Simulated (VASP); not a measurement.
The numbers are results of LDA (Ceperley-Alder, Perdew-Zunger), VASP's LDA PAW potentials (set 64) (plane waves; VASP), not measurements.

Gaps are without spin-orbit coupling. The Amm2 cell of CrO3 is a hypothetical polymorph, not the known crystal (Ama2).

Order these relaxed crystals by band gap, smallest first: Si, Fd-3m (227); AgI, P6_3mc (186); CrO3, Amm2 (38); LiH, Fm-3m (225).

Si, Fd-3m (227) (0.44 eV), CrO3, Amm2 (38) (1.03 eV), AgI, P6_3mc (186) (1.13 eV), LiH, Fm-3m (225) (2.52 eV)
